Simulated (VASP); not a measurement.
Consider the following.

```
Cd
1.0
    1.51980    -2.63237     0.00000
    1.51980     2.63237     0.00000
    0.00000     0.00000     5.73240
Cd
2
Direct
  0.33333   0.66667   0.25000
  0.66667   0.33333   0.75000
```

Method: PBE GGA, VASP's PBE PAW potentials (set 64) (plane waves; VASP). Settings: 400 eV cut-off, 10×10×5 Γ-centred mesh, first-order Methfessel-Paxton smearing of 0.10 eV, potentials Cd.

Energy and stress use the plane-wave basis of the starting cell.

Task: The ions, cell shape and volume are relaxed. What does this cell relax into?

Result: 
```
Cd
1.0
    1.51361    -2.62164     0.00000
    1.51361     2.62164     0.00000
    0.00000     0.00000     5.64812
Cd
2
Cartesian
  1.51361   0.87388   1.41203
  1.51361  -0.87388   4.23609
```
Space group P6_3/mmc (194), at a tolerance of 0.03 Å.

Task: How do energy and volume change from the first to the last step?

Result: The energy (σ→0) changes by -1.9 meV/atom and the volume by -2.3 %, in 8 ionic steps.

```tsv
step	E(σ→0) (eV)	max force (eV/Å)	pressure (GPa)	volume (Å³)
1	-1.5027	0.000	-0.96	45.87
2	-1.5059	0.000	-0.01	44.96
3	-1.5060	0.000	0.05	44.88
4	-1.5060	0.000	0.10	44.84
5	-1.5064	0.000	0.17	44.83
6	-1.5064	0.000	0.07	44.83
7	-1.5064	0.000	0.07	44.83
8	-1.5064	0.000	0.06	44.83
```

The crystal is elemental Cd in the hcp structure. This run relaxes it on a single k-mesh, whose convergence wasn't tested. The volume and c/a of hcp Cd are sensitive to the mesh, so changes as small as these may not hold on a denser one. Symmetry was kept, so distortions that lower it aren't found.
